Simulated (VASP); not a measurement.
VASP runs on CuCl share one base input (PBE GGA, plane waves, VASP's PBE PAW potentials (set 64)) and change the settings named in each case.

INCAR:
```
SYSTEM = CuCl
PREC = Accurate
ENCUT = 300
EDIFF = 1E-6
NELM = 100
ALGO = Normal
LREAL = .FALSE.
LASPH = .TRUE.
ISMEAR = 1
SIGMA = 0.1
GGA = PE
LMAXMIX = 4
LWAVE = .FALSE.
LCHARG = .FALSE.
ISIF = 2
LDIPOL = .TRUE.
IDIPOL = 3
DIPOL = 0.5 0.5 0.5
```

File POSCAR:
```
CuCl
1
    3.8086160000     0.0000000000     0.0000000000
   -3.8086160000     3.8086160000     0.0000000000
    0.0000000000     0.0000000000    19.4675000000
Cl Cu
4 4
Direct
  0.5000000000   0.0000000000   0.2568380000
  0.5000000000   0.5000000000   0.3957880000
  0.5000000000   0.0000000000   0.5347370000
  0.5000000000   0.5000000000   0.6736870000
  0.0000000000   0.0000000000   0.4652630000
  0.0000000000   0.5000000000   0.3263130000
  0.0000000000   0.0000000000   0.7431620000
  0.0000000000   0.5000000000   0.6042120000
```

KPOINTS:
```
Automatic mesh
0
Gamma
7 7 1
0 0 0
```

POTCAR, in this order: Cl Cu (PBE.64 set). Program: vasp_std.

```json
[
 {"change": "base run", "E(σ→0) (eV/atom)": "-2.9500", "−TS (eV)": "-0.0016"},
 {"change": "NBANDS = 36", "E(σ→0) (eV/atom)": "-2.9490", "−TS (eV)": "0.0036"},
 {"change": "SIGMA = 0.3", "E(σ→0) (eV/atom)": "-2.9505", "−TS (eV)": "-0.0047"},
 {"change": "ISPIN = 2, MAGMOM = 0.0 0.0 0.0 0.0 0.05 0.05 0.05 0.05", "E(σ→0) (eV/atom)": "-2.9500", "−TS (eV)": "-0.0016"},
 {"change": "KPOINTS 6×6×1 Γ-centred mesh shifted by (0.5, 0.5, 0)", "E(σ→0) (eV/atom)": "-2.9502", "−TS (eV)": "-0.0002"},
 {"change": "LDAU = .TRUE., LDAUJ = 0 0, LDAUL = -1 2, LDAUTYPE = 2, LDAUU = 0 1.0", "E(σ→0) (eV/atom)": "-2.8051", "−TS (eV)": "-0.0008"},
 {"change": "ISYM = 0", "E(σ→0) (eV/atom)": "-2.9500", "−TS (eV)": "-0.0016"}
]
```
 Energies of different potentials or functionals have different zeros.  The cell holds a wide vacuum, so values per volume refer to the whole cell.

Left out are runs that ran out of time, are held back, or changed the cell or the kind of run, fixed moments of cells without a moment, rows past the twelfth, gaps on odd meshes, pressures of charged cells and columns that move by less than the noise.

The cell is an unrelaxed thin slab with vacuum, cut from a generated zinc-blende structure. It is polar, with Cl ending one face and Cu the other. NBANDS = 36 is just enough to hold the valence electrons and leaves no empty band for the smearing, so the energy and −TS of that row are artefacts of too few bands.
